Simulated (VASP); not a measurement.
Consider the following.

```xyz
2
Lattice="0.0000 3.3277 3.3277 3.3277 0.0000 3.3277 3.3277 3.3277 0.0000" Properties=species:S:1:pos:R:3 pbc="T T T"
Sn     3.3277     3.3277     3.3277
Sn     4.9916     4.9916     4.9916
```

Computed with PBE GGA, VASP's PBE PAW potentials (set 64) (plane waves; VASP). Settings: 480 eV cut-off, 9×9×9 Γ-centred mesh, first-order Methfessel-Paxton smearing of 0.10 eV, potentials Sn_d.

Unless said otherwise, spin-orbit coupling is left out, though it shifts the bands of the heavy elements here.

### Question
What does the run give for the energy per atom (σ→0), band gap (on the k-mesh) with the smallest direct gap where there is one?

### Answer

```
Item                                                        Result
------------------------  ----------------------------------------
band gap (on the k-mesh)  none (metal, semimetal or under 0.01 eV)
energy per atom (σ→0)                               -3844 meV/atom
```

Total energies compare only between runs with the same potentials, cut-off and functional.

The compound is Sn in the diamond structure, grey tin, stable below 13 °C. It was relaxed first, which changed the volume by +8 %. The start is the result of an earlier pass.
